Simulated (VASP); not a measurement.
Method: PBE GGA, VASP's PBE PAW potentials (set 64) (plane waves; VASP).

VASP input:

**POSCAR**
```
Hg3MgTe4
1.0
  6.6212979380   0.0000000000   0.0000000000
  0.0000000000   6.6212979380   0.0000000000
  0.0000000000   0.0000000000   6.6212979380
Mg Te Hg
1 4 3
Cartesian
  0.0000000000   0.0000000000   0.0000000000
  1.6339584976   1.6339584976   1.6339584976
  4.9873394404   4.9873394404   1.6339584976
  4.9873394404   1.6339584976   4.9873394404
  1.6339584976   4.9873394404   4.9873394404
  3.3106489690   3.3106489690   0.0000000000
  3.3106489690   0.0000000000   3.3106489690
  0.0000000000   3.3106489690   3.3106489690
```

**INCAR**
```
SYSTEM = Hg3MgTe4
PREC = Accurate; ENCUT = 400; LREAL = .FALSE.
LASPH = .TRUE.; ICHARG = 11
EDIFF = 1E-6; NELM = 100; ALGO = Normal
LMAXMIX = 6
ISMEAR = 0; SIGMA = 0.05
GGA = PE
LWAVE = .FALSE.; LCHARG = .FALSE.
```

### KPOINTS
```
k-points along high-symmetry lines
15
Line-mode
Reciprocal
  0.000000   0.000000   0.000000 ! GAMMA
  0.000000   0.500000   0.000000 ! X

  0.000000   0.500000   0.000000 ! X
  0.500000   0.500000   0.000000 ! M

  0.500000   0.500000   0.000000 ! M
  0.000000   0.000000   0.000000 ! GAMMA

  0.000000   0.000000   0.000000 ! GAMMA
  0.500000   0.500000   0.500000 ! R

  0.500000   0.500000   0.500000 ! R
  0.000000   0.500000   0.000000 ! X

  0.500000   0.500000   0.500000 ! R
  0.500000   0.500000   0.000000 ! M
```

POTCAR, in this order: Mg Te Hg (PBE.64 set). Program: vasp_std. Read from the step before: CHGCAR.

The resulting files:

File OSZICAR:
```
       N       E                     dE             d eps       ncg     rms          rms(c)
DAV:   1     0.347991648760E+03    0.34799E+03   -0.22473E+04  6660   0.114E+03
DAV:   2     0.560070501601E+01   -0.34239E+03   -0.33232E+03  7845   0.271E+02
DAV:   3    -0.159122960160E+02   -0.21513E+02   -0.21223E+02  7886   0.676E+01
DAV:   4    -0.163002078658E+02   -0.38791E+00   -0.38621E+00  8227   0.846E+00
DAV:   5    -0.163061293057E+02   -0.59214E-02   -0.59185E-02  8303   0.111E+00
DAV:   6    -0.163062556461E+02   -0.12634E-03   -0.12633E-03  8361   0.137E-01
DAV:   7    -0.163062583655E+02   -0.27194E-05   -0.27194E-05  7934   0.198E-02
DAV:   8    -0.163062584544E+02   -0.88869E-07   -0.88734E-07  5467   0.339E-03
   1 F= -.16306258E+02 E0= -.16304462E+02  d E =-.359331E-02
```

OUTCAR:
```
 val. band max:        2.0800656176   @ k =   0.0000   0.0000   0.0000

 cond. band min:       2.2352379511   @ k =   0.0000   0.0357   0.0000



 k-point     1 :       0.0000    0.0000    0.0000
  band No.  band energies     occupation
      1      -8.9951      2.00000
      2      -8.3400      2.00000
      3      -8.3400      2.00000
      4      -8.3400      2.00000
      5      -4.5091      2.00000
      6      -4.5091      2.00000
      7      -4.5091      2.00000
      8      -4.3511      2.00000
      9      -4.3277      2.00000
     10      -4.3277      2.00000
     11      -4.2992      2.00000
     12      -4.2992      2.00000
     13      -4.2992      2.00000
     14      -4.1291      2.00000
     15      -4.1291      2.00000
     16      -4.1102      2.00000
     17      -3.9420      2.00000
     18      -3.9420      2.00000
     19      -3.9420      2.00000
     20      -2.7229      2.00000
     21      -2.7229      2.00000
     22      -1.7501      2.00000
     23       0.3102      2.00000
     24       0.3102      2.00000
     25       0.3102      2.00000
     26       0.3958      2.00000
     27       0.3958      2.00000
     28       0.3958      2.00000
     29       1.9789      1.99979
     30       2.0801      1.59938
     31       2.0801      1.59938
     32       2.0801      1.59938
     33       3.8815      0.00000
     34       3.8815      0.00000
     35       4.8735      0.00000
     36       4.8735      0.00000
     37       4.8735      0.00000

 k-point     2 :       0.0000    0.0357    0.0000
  band No.  band energies     occupation
      1      -8.9932      2.00000
      2      -8.3423      2.00000
      3      -8.3400      2.00000
      4      -8.3400      2.00000
      5      -4.5090      2.00000
      6      -4.5087      2.00000
      7      -4.5087      2.00000
      8      -4.3502      2.00000
      9      -4.3283      2.00000
     10      -4.3281      2.00000
     11      -4.3002      2.00000
     12      -4.3002      2.00000
...
```

The density is held fixed in this step, so its total energy and stress have no physical meaning. Unless said otherwise, spin-orbit coupling is left out, though it shifts the bands of the heavy elements here.

The band edges printed at the top of OUTCAR do not bound a real gap: the threefold level at Γ (bands 30 to 32) is only partly filled, so filled and empty bands touch there and the gap is zero at this level.

The structure was generated: Hg3MgTe4 was put into an ordered model structure (P-43m), which need not be its known phase. It was relaxed first, which changed the volume by +8 %.
